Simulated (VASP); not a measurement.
Here is the system:

```yaml
crystal:
  lattice:
    - [1.62347, -2.81194, 0.00000]
    - [1.62347, 2.81194, 0.00000]
    - [0.00000, 0.00000, 5.20979]
  atoms:
    - { symbol: Zn, position: [0.66667, 0.33333, 0.50030] }
    - { symbol: Zn, position: [0.33333, 0.66667, 0.00030] }
    - { symbol: O, position: [0.66667, 0.33333, 0.88170] }
    - { symbol: O, position: [0.33333, 0.66667, 0.38170] }
```

Computed with r2SCAN meta-GGA, VASP's PBE PAW potentials (set 64) (plane waves; VASP). Run with 600 eV cut-off, 12×12×6 Γ-centred mesh, Gaussian smearing of 0.050 eV, potentials Zn O.

Each row applies one change to this cell, which was relaxed at other settings and keeps the small stress of the first row; at a fixed cut-off the stress holds a Pulay part, so it need not integrate to ΔE exactly. Stress is in GPa, positive when the cell is compressed; gaps are those on the k-mesh, and 0.00 means metallic.

| change | ΔE (meV/atom) | σxx | σyy | σzz | largest shear component, with its sign (GPa) | gap (eV) |
|---|---|---|---|---|---|---|
| none | 0.0 | -0.32 | -0.32 | -0.30 | 0.00 | 1.23 |
| isotropic strain of +0.5 % with the ions relaxed | 1.2 | -2.61 | -2.61 | -2.08 | 0.00 | 1.21 |
| isotropic strain of -0.5 % with the ions relaxed | 1.1 | 1.85 | 1.85 | 2.27 | 0.00 | 1.25 |
| isotropic strain of +1.0 % with the ions relaxed | 4.9 | -4.61 | -4.61 | -4.04 | 0.00 | 1.18 |
| isotropic strain of -1.0 % with the ions relaxed | 4.9 | 4.34 | 4.34 | 4.69 | 0.00 | 1.28 |
| isotropic strain of +1.5 % with the ions relaxed | 10.7 | -6.48 | -6.48 | -5.91 | 0.00 | 1.16 |
| isotropic strain of -1.5 % with the ions relaxed | 11.5 | 7.05 | 7.05 | 7.33 | 0.00 | 1.30 |
| isotropic strain of +2.0 % with the ions relaxed | 18.8 | -8.23 | -8.23 | -7.63 | 0.00 | 1.14 |
| isotropic strain of -2.0 % with the ions relaxed | 21.0 | 9.98 | 9.98 | 10.16 | 0.00 | 1.32 |
| isotropic strain of +2.5 % with the ions relaxed | 28.8 | -9.80 | -9.80 | -9.20 | 0.00 | 1.11 |
| isotropic strain of -2.5 % with the ions relaxed | 33.7 | 13.11 | 13.11 | 13.27 | 0.00 | 1.34 |
| isotropic strain of +3.0 % with the ions relaxed | 40.8 | -11.32 | -11.32 | -10.72 | 0.00 | 1.09 |
| isotropic strain of -3.0 % with the ions relaxed | 50.0 | 16.44 | 16.44 | 16.73 | 0.00 | 1.37 |

Failed runs are left out, and for metals the shear rows, which the mesh's noise covers.

The compound is ZnO in the wurtzite structure.
